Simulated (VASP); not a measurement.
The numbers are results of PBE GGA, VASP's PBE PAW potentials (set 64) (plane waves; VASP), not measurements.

VASP ran on this input.

### INCAR
```
# general
SYSTEM  =  Na(111) slab
PREC    =  Normal
ENCUT   =  400
LREAL   =  F
LASPH   =  T

# electronic loop
EDIFF   =  1E-5
NELM    =  100
NELMIN  =  4
ALGO    =  Normal

# smearing
ISMEAR  =  1
SIGMA   =  0.1

# functional
GGA     =  PE

# ions
IBRION  =  2
NSW     =  50
ISIF    =  2
EDIFFG  =  -0.03

# output
LWAVE   =  T
LCHARG  =  F

# other
LDIPOL  =  T
IDIPOL  =  3
DIPOL   =  0.5 0.5 0.5
```

**POSCAR**
```
Na(111) slab
1
    5.9240410628     0.0000000000    -0.0000000000
   -2.9620205314     5.1303697129    -0.0000000000
    0.0000000000    -0.0000000000    29.2606289866
Na
12
Direct
  0.3333330000   0.6666670000   0.2727040000
  0.0000000000   0.0000000000   0.3140310000
  0.6666670000   0.3333330000   0.3553570000
  0.3333330000   0.6666670000   0.3966840000
  0.0000000000   0.0000000000   0.4380100000
  0.6666670000   0.3333330000   0.4793370000
  0.3333330000   0.6666670000   0.5206630000
  0.0000000000   0.0000000000   0.5619900000
  0.6666670000   0.3333330000   0.6033160000
  0.3333330000   0.6666670000   0.6446430000
  0.0000000000   0.0000000000   0.6859690000
  0.6666670000   0.3333330000   0.7272960000
```

File KPOINTS:
```
Automatic mesh
0
Gamma
 6 6 1
0 0 0
```

POTCAR, in this order: Na_pv (PBE.64 set). Program: vasp_std.

Task: Estimate the energy per atom (σ→0), band gap (on the k-mesh).

Result: 
```yaml
energy per atom (σ→0): -1227 meV/atom
band gap (on the k-mesh): none (metal, semimetal or under 0.01 eV)
```

File OSZICAR:
```
...
       N       E                     dE             d eps       ncg     rms          rms(c)
DAV:   1    -0.146786868829E+02    0.40847E-01   -0.23720E+01   744   0.190E+01    0.224E-01
DAV:   2    -0.147226349352E+02   -0.43948E-01   -0.45021E-01   728   0.288E+00    0.568E-02
DAV:   3    -0.147240568201E+02   -0.14219E-02   -0.14494E-02   752   0.588E-01    0.672E-02
DAV:   4    -0.147240426520E+02    0.14168E-04   -0.72569E-04   782   0.146E-01    0.577E-02
DAV:   5    -0.147240069234E+02    0.35729E-04   -0.14702E-04   730   0.104E-01    0.218E-02
DAV:   6    -0.147240131420E+02   -0.62186E-05   -0.48100E-05   686   0.463E-02
   5 F= -.14724013E+02 E0= -.14725663E+02  d E =-.119862E-01
```

The cell is a thin slab with vacuum, built from Na (bcc): (111) face.
